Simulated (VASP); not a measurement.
# MoSeS in VASP: a series of runs

One slab, MoSeS, is run at these levels: PBE+D3(BJ); tasks: single point.

Everything below comes from runs of VASP 6.6.1. Logs are shortened: lines on timing, memory, paths and dates and some standing lists are left out, and cuts for length are marked.

## (1) The slab as given

The cell holds a slab with vacuum, 3 atoms: a = 3.617 Å, b = 3.617 Å, c = 32.000 Å, α = 90.00°, β = 90.00°, γ = 120.00°.

The cell was built by a generator and needn't be a form met in nature.

## (2) Single point, PBE+D3(BJ), collinear spin, typed start

File INCAR:

```
  PREC = Accurate
  ENCUT = 520
  EDIFF = 1E-7
  ISMEAR = 0
  SIGMA = 0.1
  LREAL = False
  LASPH = True
  NELM = 150
  ALGO = Normal
  ISIF = 2
  LWAVE = False
  LCHARG = False
  ISPIN = 2
  MAGMOM = 1 0 0
  LORBIT = 11
  LMAXMIX = 4
  LDIPOL = True
  IDIPOL = 3
  DIPOL = 0.5 0.5 0.500
  GGA = PE
  IVDW = 12
  NBANDS = 24
```

File KPOINTS:

```
Automatic mesh
0
Gamma
  6 6 1
```

File POSCAR:

```
MoSeS
1.0
    3.6167078400      0.0000000000      0.0000000000
   -1.8083539200      3.1321608675      0.0000000000
    0.0000000000      0.0000000000     32.0000000000
Mo S Se
1 1 1
Direct
    0.0000000000      0.0000000000      0.5000000000
    0.3333333333      0.6666666667      0.5479304806
    0.6666666667      0.3333333333      0.4520695194
```

Potentials or basis: VASP PAW PBE potentials, release 64 (Mo_sv, S, Se).

The run is started by

```bash
$ cat potpaw_PBE.64/Mo_sv/POTCAR potpaw_PBE.64/S/POTCAR potpaw_PBE.64/Se/POTCAR > POTCAR
$ mpirun -np 1 vasp_std > vasp.out
```

OUTCAR:

```text
PREC = Accurate
   ENCUT = 520
   EDIFF = 1E-7
   ISMEAR = 0
   LREAL = False
   LASPH = True
   NELM = 150
   ISIF = 2
   ISPIN = 2
   LORBIT = 11
   GGA = PE
   IVDW = 12
 IVDW          = 12

 ion  position               nearest neighbor table
   1  0.000  0.000  0.500-   2 2.59   3 2.59   2 2.59   3 2.59   3 2.59   2 2.59
   2  0.333  0.667  0.548-   1 2.59   1 2.59   1 2.59
   3  0.667  0.333  0.452-   1 2.59   1 2.59   1 2.59

  LATTYP: Found a hexagonal cell.
 ALAT       =     3.6167078400
 C/A-ratio  =     8.8478255407

  Lattice vectors:

 A1 = (   3.6167078400,   0.0000000000,   0.0000000000)
 A2 = (  -1.8083539200,   3.1321608675,   0.0000000000)
 A3 = (   0.0000000000,   0.0000000000,  32.0000000000)

Analysis of symmetry for initial positions (statically):
=====================================================================
 Subroutine PRICEL returns:
 Original cell was already a primitive cell.

 Routine SETGRP: Setting up the symmetry group for a
 hexagonal supercell.

 Subroutine GETGRP returns: Found  6 space group operations
 (whereof  6 operations were pure point group operations)
 out of a pool of 24 trial point group operations.

The static configuration has the point symmetry C_3v.

Analysis of symmetry for dynamics (positions and initial velocities):
=====================================================================
 Subroutine PRICEL returns:
 Original cell was already a primitive cell.

 Routine SETGRP: Setting up the symmetry group for a
 hexagonal supercell.

 Subroutine GETGRP returns: Found  6 space group operations
 (whereof  6 operations were pure point group operations)
 out of a pool of 24 trial point group operations.

The dynamic configuration has the point symmetry C_3v.

Analysis of structural, dynamic, and magnetic symmetry:
=====================================================================
 Subroutine PRICEL returns:
 Original cell was already a primitive cell.

 Routine SETGRP: Setting up the symmetry group for a
 hexagonal supercell.

 Subroutine GETGRP returns: Found  6 space group operations
 (whereof  6 operations were pure point group operations)
 out of a pool of 24 trial point group operations.

The overall configuration has the point symmetry C_3v.

 Subroutine INISYM returns: Found  6 space group operations
 (whereof  6 operations are pure point group operations),
 and found     1 'primitive' translations

----------------------------------------------------------------------------------------

                                     Primitive cell

  volume of cell :     362.4995

  direct lattice vectors                    reciprocal lattice vectors
     3.616707840  0.000000000  0.000000000     0.276494548  0.159634202  0.000000000
    -1.808353920  3.132160868  0.000000000     0.000000000  0.319268404  0.000000000
     0.000000000  0.000000000 32.000000000     0.000000000  0.000000000  0.031250000

  length of vectors
     3.616707840  3.616707840 32.000000000     0.319268404  0.319268404  0.031250000

  position of ions in fractional coordinates (direct lattice)
     0.000000000  0.000000000  0.500000000
     0.333333333  0.666666667  0.547930481
     0.666666667  0.333333333  0.452069519

  ion indices of the primitive-cell ions
   primitive index   ion index
                 1           1
                 2           2
                 3           3

----------------------------------------------------------------------------------------

 KPOINTS: Automatic mesh

Automatic generation of k-mesh.
 Grid dimensions read from file:
 generate k-points for:    6    6    1

 Generating k-lattice:

  Cartesian coordinates                     Fractional coordinates (reciprocal lattice)
     0.046082425  0.026605700  0.000000000     0.166666667  0.000000000  0.000000000
     0.000000000  0.053211401  0.000000000     0.000000000  0.166666667  0.000000000
     0.000000000  0.000000000  0.031250000     0.000000000  0.000000000  1.000000000

  Length of vectors
     0.053211401  0.053211401  0.031250000

  Shift w.r.t. Gamma in fractional coordinates (k-lattice)
     0.000000000  0.000000000  0.000000000

 Subroutine IBZKPT returns following result:
 ===========================================

 Found      7 irreducible k-points:

 Following reciprocal coordinates:
            Coordinates               Weight
  0.000000  0.000000  0.000000      1.000000
  0.166667  0.000000  0.000000      6.000000
  0.333333 -0.000000  0.000000      6.000000
  0.500000  0.000000  0.000000      3.000000
  0.166667  0.166667  0.000000      6.000000
  0.333333  0.166667  0.000000     12.000000
  0.333333  0.333333  0.000000      2.000000
   k-points           NKPTS =      7   k-points in BZ     NKDIM =      7   number of bands    NBANDS=     24
   number of dos      NEDOS =    301   number of ions     NIONS =      3
   total plane-waves  NPLWV = 188160
   dimension x,y,z NGX =    28 NGY =   28 NGZ =  240
   dimension x,y,z NGXF=    56 NGYF=   56 NGZF=  480
   ions per type =               1   1   1
   NGX,Y,Z   is equivalent  to a cutoff of  12.87, 12.87, 12.47 a.u.
   NGXF,Y,Z  is equivalent  to a cutoff of  25.74, 25.74, 24.94 a.u.
 SYSTEM =  unknown system
   PREC   = accura    normal or accurate (medium, high low for compatibility)
   ISTART =      0    job   : 0-new  1-cont  2-samecut
   ICHARG =      2    charge: 1-file 2-atom 10-const
   ISPIN  =      2    spin polarized calculation?
   LNONCOLLINEAR =      F non collinear calculations
   LSORBIT =      F    spin-orbit coupling
   LASPH  =      T    aspherical Exc in radial PAW
   ENCUT  =  520.0 eV  38.22 Ry    6.18 a.u.   6.72  6.72 59.50*2*pi/ulx,y,z
   NELM   =    150;   NELMIN=  2; NELMDL= -5     # of ELM steps
   EDIFF  = 0.1E-06   stopping-criterion for ELM
   LREAL  =      F    real-space projection
   EDIFFG = 0.1E-05   stopping-criterion for IOM
   NSW    =      0    number of steps for IOM
   IBRION =     -1    ionic relax: 0-MD 1-quasi-New 2-CG
   NFREE  =      0    steps in history (QN), initial steepest desc. (CG)
   ISIF   =      2    stress and relaxation
   ISYM   =      2    0-nonsym 1-usesym 2-fastsym
   POTIM  = 0.5000    time-step for ionic-motion
   TEBEG  =    0.0;   TEEND  =   0.0 temperature during run
   PSTRESS=    0.0 pullay stress
   NELECT =      26.0000    total number of electrons
   NUPDOWN=      -1.0000    fix difference up-down
   EMIN   =  10.00;   EMAX   =-10.00  energy-range for DOS
   EFERMI =   0.00;   METHOD = LEGACY
   ISMEAR =     0;   SIGMA  =   0.10  broadening in eV -4-tet -1-fermi 0-gaus
   EFERMI_NEDOS =   21; number of points for ismear=-14 and -15
   IALGO  =     38    algorithm
   IMIX   =      4    mixing-type and parameters
     AMIX     =   0.40;   BMIX     =  1.00
     AMIX_MAG =   1.60;   BMIX_MAG =  1.00
  volume/ion in A,a.u.               =     120.83       815.42
  Fermi-wavevector in a.u.,A,eV,Ry     =   0.680190  1.285372  6.294847  0.462658
  Thomas-Fermi vector in A             =   1.758608
   LORBIT       =     11    0 simple, 1 ext, 2 COOP (PROOUT), +10 PAW based schemes
   GGA     = PE    functional components
   LHFCALC =     F    Hartree Fock is set to
   AEXX    =    0.0000 exact exchange contribution
   IVDW    =    12    specifies the selected vdW correction
   LEPSILON=     F    determine dielectric tensor
   LRPA    =     F    only Hartree local field effects (RPA)
 spin polarized calculation
 Gauss-broadening in eV      SIGMA  =   0.10
  energy-cutoff  :      520.00
  volume of cell :      362.50
 maximum number of plane-waves:      9814
 NGX is ok and might be reduce to    28
   NGX = 13   NGY = 13   NGZ =119

 number of electron      26.0000005 magnetization       0.0002033

 dipolmoment           0.000000      0.000000      0.038982 electrons x Angstroem

 Free energy of the ion-electron system (eV)
  ---------------------------------------------------
  ext. energy  EPLUGINS =         0.00000000
  ---------------------------------------------------
  free energy    TOTEN  =       -19.44797173 eV

  energy without entropy =      -19.44364366  energy(sigma->0) =      -19.44580770

 E-fermi :  -3.3423     XC(G=0):  -2.1868

 val. band max:       -3.6030441633   @ k =   0.3333   0.1667   0.0000
 cond. band min:      -3.3214297854   @ k =   0.0000   0.0000   0.0000
 fundamental gap:      0.2816143780
 Fermi energy:        -3.3423009558

 spin component 1

 k-point     1 :       0.0000    0.0000    0.0000
  band No.  band energies     occupation
      1     -65.1256      1.00000
      2     -39.2042      1.00000
      3     -39.2042      1.00000
      4     -38.9974      1.00000
      5     -17.1055      1.00000
      6     -15.9241      1.00000
[... 178 lines left out ...]
     23       5.9781      0.00000
     24       6.0825      0.00000
 Fermi energy:        -3.3423009558

 spin component 2

 k-point     1 :       0.0000    0.0000    0.0000
  band No.  band energies     occupation
      1     -65.1255      1.00000
      2     -39.2041      1.00000
      3     -39.2041      1.00000
      4     -38.9970      1.00000
      5     -17.1055      1.00000
      6     -15.9241      1.00000
[... 178 lines left out ...]
     23       5.9745      0.00000
     24       6.0788      0.00000

------------------------ aborting loop because EDIFF is reached ----------------------------------------

 vacuum level on the upper side and lower side of the slab       (xc-potential included)         0.213        -0.393

 Edisp (eV)   -0.80357

 E8    (eV) :    -0.3614

  FORCE on cell =-STRESS in cart. coord.  units (eV):
  Direction    XX          YY          ZZ          XY          YZ          ZX
  --------------------------------------------------------------------------------------
  -------------------------------------------------------------------------------------
  Total      -6.79793    -6.79793    -2.40611     0.00000     0.00000     0.00000
  in kB     -30.04552   -30.04552   -10.63452     0.00000     0.00000     0.00000
  external pressure =      -23.58 kB  Pullay stress =        0.00 kB

 VOLUME and BASIS-vectors are now :
 -----------------------------------------------------------------------------
  energy-cutoff  :      520.00
  volume of cell :      362.50
      direct lattice vectors                 reciprocal lattice vectors
     3.616707840  0.000000000  0.000000000     0.276494548  0.159634202  0.000000000
    -1.808353920  3.132160868  0.000000000     0.000000000  0.319268404  0.000000000
     0.000000000  0.000000000 32.000000000     0.000000000  0.000000000  0.031250000

 POSITION                                       TOTAL-FORCE (eV/Angst)
 -----------------------------------------------------------------------------------
      0.00000      0.00000     16.00000        -0.000000      0.000000      1.644625
     -0.00000      2.08811     17.53378         0.000000      0.000000     -1.601786
      1.80835      1.04405     14.46622        -0.000000     -0.000000     -0.042839
 -----------------------------------------------------------------------------------
    total drift:                               -0.000000     -0.000000      0.000057

  FREE ENERGIE OF THE ION-ELECTRON SYSTEM (eV)
  ---------------------------------------------------
  free  energy   TOTEN  =       -20.2515419874 eV

  energy  without entropy=      -20.2472139148  energy(sigma->0) =      -20.24937795

 vacuum level on the upper side and lower side of the slab         2.304         1.681

 total charge

# of ion       s       p       d       tot
------------------------------------------
    1        2.260   6.139   3.680  12.079
    2        1.361   2.257   0.000   3.619
    3        1.473   2.302   0.050   3.826
--------------------------------------------------
tot          5.095  10.698   3.730  19.523

 magnetization (x)

# of ion       s       p       d       tot
------------------------------------------
    1        0.000   0.000   0.000   0.000
    2       -0.000  -0.000   0.000  -0.000
    3       -0.000  -0.000   0.000  -0.000
--------------------------------------------------
tot          0.000  -0.000   0.000   0.000
```

Run time: 4.8 min. Hardware: 1 thread of Intel Xeon Platinum 8488C (Sapphire Rapids), shared host; peak memory 0.66 GiB.

What came out:

* Free energy: -20.2515 eV
* Largest force: 1.645 eV/Å
* Band gap on the k mesh: none (metal or under the smearing width)
* Net moment: 0.00 μB per cell
* Valence electrons inside the program's atomic spheres: Mo 12.08; S 3.62; Se 3.83
* Dispersion energy per atom: -0.268 eV

Forces in eV/Å, atoms in the order of the input:
```
Mo   0.000  0.000  1.645
S    0.000  0.000 -1.602
Se   0.000  0.000 -0.043
```

Levels at points of the mesh, in eV from the Fermi level:
Spin up:
| k point | band 9 | band 10 | band 11 | band 12 | band 13 | band 14 | band 15 | band 16 | band 17 | band 18 |
| --- | --- | --- | --- | --- | --- | --- | --- | --- | --- | --- |
| (0.00, 0.00, 0.00) | -3.62 | -1.79 | -0.80 | -0.80 | -0.52 | -0.52 | 0.02 | 2.96 | 2.96 | 4.25 |
| (0.50, 0.00, 0.00) | -3.55 | -3.49 | -2.21 | -1.68 | -1.06 | 0.23 | 0.80 | 3.01 | 3.40 | 5.34 |
Spin down:
```tsv
k point	band 10	band 11	band 12	band 13	band 14	band 15	band 16	band 17
(0.00, 0.00, 0.00)	-1.79	-0.80	-0.80	-0.52	-0.52	0.02	2.96	2.96
(0.50, 0.00, 0.00)	-3.49	-2.21	-1.68	-1.06	0.23	0.80	3.01	3.40
```

## (3) Single point, PBE+D3(BJ) (the clean substrate in the cell of the map)

File INCAR:

```
PREC = Accurate ; ENCUT = 520
EDIFF = 1E-6 ; ISMEAR = 0
SIGMA = 0.1 ; LREAL = False
LASPH = True ; NELM = 100
ALGO = Fast ; ISIF = 2
LWAVE = False ; LCHARG = False
LDIPOL = True ; IDIPOL = 3
DIPOL = 0.5 0.5 0.303 ; GGA = PE
IVDW = 12 ; NBANDS = 20
```

File KPOINTS:

```
Automatic mesh
0
Gamma
  9 9 1
```

File POSCAR:

```
MoSeS
1.0
    3.1742275654      0.0000000000      0.0000000000
   -1.5871137827      2.7489617091      0.0000000000
    0.0000000000      0.0000000000     18.8593381646
Mo S Se
1 1 1
Direct
    0.0000000000      0.0000000000      0.3074725839
    0.3333333333      0.6666666667      0.3902225041
    0.6666666667      0.3333333333      0.2120965203
```

Potentials or basis: VASP PAW PBE potentials, release 64 (Mo_sv, S, Se).

The run is started by

```bash
$ cat potpaw_PBE.64/Mo_sv/POTCAR potpaw_PBE.64/S/POTCAR potpaw_PBE.64/Se/POTCAR > POTCAR
$ mpirun -np 1 vasp_std > vasp.out
```

Wall time 53 s (1 thread of Intel Xeon Platinum 8488C (Sapphire Rapids), shared host); peak memory 0.29 GiB.

The run converged. Its results:

```
Free energy                : -21.1679 eV
Largest force              : 0.025 eV/Å
Band gap on the k mesh     : none (metal or under the smearing width)
Dispersion energy per atom : -0.340 eV
```

Forces in eV/Å, atoms in the order of the input:
```
Mo   0.000  0.000  0.024
S    0.000  0.000 -0.025
Se   0.000  0.000  0.001
```

Levels at points of the mesh, in eV from the Fermi level:
```csv
k point,band 10,band 11,band 12,band 13,band 14,band 15,band 16,band 17
"(0.00, 0.00, 0.00)",-3.33,-1.16,-0.76,-0.76,0.48,0.48,3.33,3.33
```
